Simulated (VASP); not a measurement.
An input for the unnamed code (written as the equivalent of a VASP run, and not itself run):

Unnamed-code input:
```yaml
crystal:
  lattice:
    - [1.6344070, -2.8308764, 0.0000000]
    - [1.6344070, 2.8308764, 0.0000000]
    - [0.0000000, 0.0000000, 12.9360261]
  atoms:
    - { symbol: Mo, position: [0.3333330, 0.6666670, 0.2500000] }
    - { symbol: Mo, position: [0.6666670, 0.3333330, 0.7500000] }
    - { symbol: Se, position: [0.3333330, 0.6666670, 0.8789002] }
    - { symbol: Se, position: [0.6666670, 0.3333330, 0.3789002] }
    - { symbol: Se, position: [0.6666670, 0.3333330, 0.1210998] }
    - { symbol: Se, position: [0.3333330, 0.6666670, 0.6210998] }
kpoints:
  mp_grid: { grid: [7, 7, 2] }
hamiltonian:
  xc: r2scan
  pseudopotentials: { kind: paw }
scf:
  occupations: { method: gaussian, width: 0.05 }
  max_iter: 100
relax:
  max_steps: 60
  f_tol: 0.02
  cell: {}
output: { forces: true, stress: true, eigenvalues: true }
```

Problem. Write the VASP files for the same calculation (r2SCAN).

Solution. Several could match; the one computed here: 
File KPOINTS:
```
Regular mesh
0
G
 7 7 2
0 0 0
```

File POSCAR:
```
MoSe2
1
    1.6344069909    -2.8308763619     0.0000000000
    1.6344069909     2.8308763619     0.0000000000
    0.0000000000     0.0000000000    12.9360261486
Mo Se
2 4
Direct
  0.3333330000   0.6666670000   0.2500000000
  0.6666670000   0.3333330000   0.7500000000
  0.3333330000   0.6666670000   0.8789001634
  0.6666670000   0.3333330000   0.3789001634
  0.6666670000   0.3333330000   0.1210998366
  0.3333330000   0.6666670000   0.6210998366
```

**INCAR**
```
EDIFF = 1E-6   ! SCF stop (eV)
LREAL = .FALSE.   ! projection in real space or not
NSW = 60
PREC = Accurate
LMIXTAU = .TRUE.
METAGGA = R2SCAN
SIGMA = 0.05
LWAVE = .FALSE.
ISMEAR = 0
LCHARG = .FALSE.
EDIFFG = -0.02   ! ionic stop
ALGO = Normal
ENCUT = 400
LMAXMIX = 4
ISIF = 3
IBRION = 2
NELM = 100   ! most electronic steps
SYSTEM = MoSe2
LASPH = .TRUE.   ! aspherical one-centre terms
```

POTCAR, in this order: Mo_sv Se (PBE.64 set). Program: vasp_std.

Limits of the translation: each code has its own PAW files, so the cut-off isn't converted (ENCUT is set for VASP's; basis.ecutwfc is left out, and the unnamed code then takes the one that its files recommend); the unnamed code stops its SCF on the density residual and VASP on the energy change (EDIFF).

The compound is MoSe2 in the 2H layered structure. This run relaxes it. Symmetry was kept, so distortions that lower it aren't found. The start is the result of an earlier pass.
